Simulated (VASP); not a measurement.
Computed with r2SCAN meta-GGA, VASP's PBE PAW potentials (set 64) (plane waves; VASP).

VASP ran on this input.

### KPOINTS
```
kpoints
0
Gamma
 10 7 1
0 0 0
```

### POSCAR
```
Ag(110) slab
1
    2.9039116408     0.0000000000     0.0000000000
    0.0000000000     4.1067508501     0.0000000000
    0.0000000000     0.0000000000    26.6770789949
Ag
8
Direct
  0.0000000000   0.0000000000   0.3122123736
  0.5000000000   0.5000000000   0.3613765975
  0.0000000000   0.0000000000   0.4183572429
  0.5000000000   0.5000000000   0.4727556014
  0.0000000000   0.0000000000   0.5272443986
  0.5000000000   0.5000000000   0.5816427571
  0.0000000000   0.0000000000   0.6386234025
  0.5000000000   0.5000000000   0.6877876264
```

INCAR:
```
IDIPOL  =  3
EDIFF  =  1E-6
LMAXMIX  =  4   ! l cut-off of mixed one-centre charges
LDIPOL  =  .TRUE.
LORBIT  =  11   ! lm-projected
DIPOL  =  0.5 0.5 0.5
SIGMA  =  0.1   ! width (eV)
METAGGA  =  R2SCAN
LCHARG  =  .FALSE.
LASPH  =  .TRUE.
NELMIN  =  4
LVHAR  =  .TRUE.
ENCUT  =  400   ! plane-wave cut-off (eV)
LMIXTAU  =  .TRUE.
ALGO  =  Normal
SYSTEM  =  Ag(110) slab
LWAVE  =  .FALSE.
LREAL  =  .FALSE.
PREC  =  Normal
NELM  =  100   ! most electronic steps
ISMEAR  =  1   ! Methfessel-Paxton
```

POTCAR, in this order: Ag (PBE.64 set). Program: vasp_std. Read from the step before: WAVECAR.

Output

OSZICAR:
```
       N       E                     dE             d eps       ncg     rms          rms(c)
DAV:   1    -0.169241429831E+03   -0.16924E+03   -0.11964E-05  2108   0.283E-02    0.341E-03
DAV:   2    -0.169241422161E+03    0.76698E-05   -0.84862E-06  1724   0.345E-02    0.246E-03
DAV:   3    -0.169241428211E+03   -0.60498E-05   -0.57571E-07  1544   0.771E-03    0.809E-04
DAV:   4    -0.169241429458E+03   -0.12477E-05   -0.90661E-07  1544   0.714E-03    0.372E-04
DAV:   5    -0.169241429248E+03    0.21002E-06   -0.82414E-07  1544   0.574E-03
   1 F= -.16924143E+03 E0= -.16924157E+03  d E =0.433684E-03
```

**OUTCAR**
```
------------------------ aborting loop because EDIFF is reached ----------------------------------------
  FORCE on cell =-STRESS in cart. coord.  units (eV):
  Direction    XX          YY          ZZ          XY          YZ          ZX
  --------------------------------------------------------------------------------------
  Total       -1.5430018     -2.0507380     -0.6293170      0.0000000      0.0000000      0.0000000
  in kB       -7.7706435    -10.3276316     -3.1692755      0.0000000      0.0000000      0.0000000
  external PRESSURE =      -7.0891835 kB  Pullay stress =       0.0000000 kB
  volume of cell :      318.14
      direct lattice vectors                 reciprocal lattice vectors
     2.903911641  0.000000000  0.000000000     0.344363095  0.000000000  0.000000000
     0.000000000  4.106750850  0.000000000     0.000000000  0.243501502  0.000000000
     0.000000000  0.000000000 26.677078995     0.000000000  0.000000000  0.037485363
 POSITION                                       TOTAL-FORCE (eV/Angst)
 -----------------------------------------------------------------------------------
      0.00000      0.00000      8.32891         0.000000      0.000000     -0.000214
      1.45196      2.05338      9.64047         0.000000      0.000000      0.005530
      0.00000      0.00000     11.16055         0.000000      0.000000      0.057084
      1.45196      2.05338     12.61174         0.000000      0.000000     -0.041636
      0.00000      0.00000     14.06534         0.000000      0.000000      0.041636
      1.45196      2.05338     15.51653         0.000000      0.000000     -0.057084
      0.00000      0.00000     17.03661         0.000000      0.000000     -0.005530
      1.45196      2.05338     18.34816         0.000000      0.000000      0.000214
 -----------------------------------------------------------------------------------
    total drift:                                0.000000      0.000000      0.000000
  FREE ENERGIE OF THE ION-ELECTRON SYSTEM (eV)
  ---------------------------------------------------
  free  energy   TOTEN  =      -169.2414292483 eV

  energy  without entropy=     -169.2418629322  energy(sigma->0) =     -169.24157381

 total charge

# of ion       s       p       d       tot
------------------------------------------
    1        0.452   0.182   9.217   9.850
    2        0.441   0.269   9.182   9.891
    3        0.435   0.279   9.187   9.901
    4        0.442   0.282   9.180   9.904
    5        0.442   0.282   9.180   9.904
    6        0.435   0.279   9.187   9.901
    7        0.441   0.269   9.182   9.891
    8        0.452   0.182   9.217   9.850
--------------------------------------------------
tot          3.539   2.024  73.532  79.094
```
(Selected blocks of OUTCAR.)

This is a static run: the electronic loop converged and the atoms were held fixed. Forces of up to 0.057 eV/Å remain, so the slab is not fully relaxed.

The cell is a thin slab with vacuum, built from Ag (fcc): (110) face.
